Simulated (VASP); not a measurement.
Consider the following.

```yaml
crystal:
  lattice:
    - [0.00000, 3.00191, 3.00191]
    - [3.00191, 0.00000, 3.00191]
    - [3.00191, 3.00191, 0.00000]
  atoms:
    - { symbol: Pb, position: [0.00000, 0.00000, 0.00000] }
    - { symbol: S, position: [0.50000, 0.50000, 0.50000] }
```

Calculation: PBE GGA, VASP's PBE PAW potentials (set 64) (plane waves; VASP). Run with 480 eV cut-off, 10×10×10 Γ-centred mesh, Gaussian smearing of 0.050 eV, potentials Pb_d S.

Unless said otherwise, spin-orbit coupling is left out, though it shifts the bands of the heavy elements here.

Each row applies one change to this cell, which was relaxed at other settings and keeps the small stress of the first row; at a fixed cut-off the stress holds a Pulay part, so it need not integrate to ΔE exactly. Stress is in GPa, positive when the cell is compressed; gaps are those on the k-mesh, and 0.00 means metallic.

```json
[
 {"change": "none", "ΔE (meV/atom)": "0.0", "σxx": "0.08", "σyy": "0.08", "σzz": "0.08", "largest shear component, with its sign (GPa)": "0.00", "gap (eV)": "0.49"},
 {"change": "shear strain γ_xy = +0.5 %", "ΔE (meV/atom)": "0.0", "σxx": "0.08", "σyy": "0.08", "σzz": "0.08", "largest shear component, with its sign (GPa)": "-0.10", "gap (eV)": "0.47"},
 {"change": "shear strain γ_xy = -0.5 %", "ΔE (meV/atom)": "0.0", "σxx": "0.08", "σyy": "0.08", "σzz": "0.08", "largest shear component, with its sign (GPa)": "0.10", "gap (eV)": "0.47"},
 {"change": "shear strain γ_xy = +1.0 %", "ΔE (meV/atom)": "0.2", "σxx": "0.08", "σyy": "0.08", "σzz": "0.08", "largest shear component, with its sign (GPa)": "-0.20", "gap (eV)": "0.45"},
 {"change": "shear strain γ_xy = -1.0 %", "ΔE (meV/atom)": "0.2", "σxx": "0.08", "σyy": "0.08", "σzz": "0.08", "largest shear component, with its sign (GPa)": "0.20", "gap (eV)": "0.45"},
 {"change": "shear strain γ_xy = +1.5 %", "ΔE (meV/atom)": "0.4", "σxx": "0.08", "σyy": "0.08", "σzz": "0.08", "largest shear component, with its sign (GPa)": "-0.30", "gap (eV)": "0.42"},
 {"change": "shear strain γ_xy = -1.5 %", "ΔE (meV/atom)": "0.4", "σxx": "0.08", "σyy": "0.08", "σzz": "0.08", "largest shear component, with its sign (GPa)": "0.30", "gap (eV)": "0.42"},
 {"change": "shear strain γ_xy = +2.0 %", "ΔE (meV/atom)": "0.7", "σxx": "0.09", "σyy": "0.09", "σzz": "0.07", "largest shear component, with its sign (GPa)": "-0.40", "gap (eV)": "0.40"},
 {"change": "shear strain γ_xy = -2.0 %", "ΔE (meV/atom)": "0.7", "σxx": "0.08", "σyy": "0.08", "σzz": "0.07", "largest shear component, with its sign (GPa)": "0.40", "gap (eV)": "0.40"},
 {"change": "shear strain γ_xy = +2.5 %", "ΔE (meV/atom)": "1.1", "σxx": "0.09", "σyy": "0.09", "σzz": "0.07", "largest shear component, with its sign (GPa)": "-0.50", "gap (eV)": "0.38"},
 {"change": "shear strain γ_xy = -2.5 %", "ΔE (meV/atom)": "1.1", "σxx": "0.09", "σyy": "0.09", "σzz": "0.07", "largest shear component, with its sign (GPa)": "0.50", "gap (eV)": "0.38"},
 {"change": "shear strain γ_xy = +3.0 %", "ΔE (meV/atom)": "1.5", "σxx": "0.09", "σyy": "0.09", "σzz": "0.07", "largest shear component, with its sign (GPa)": "-0.60", "gap (eV)": "0.35"},
 {"change": "shear strain γ_xy = -3.0 %", "ΔE (meV/atom)": "1.5", "σxx": "0.09", "σyy": "0.09", "σzz": "0.06", "largest shear component, with its sign (GPa)": "0.60", "gap (eV)": "0.35"}
]
```

Failed runs are left out, and for metals the shear rows, which the mesh's noise covers.

The compound is PbS in the rock salt structure.
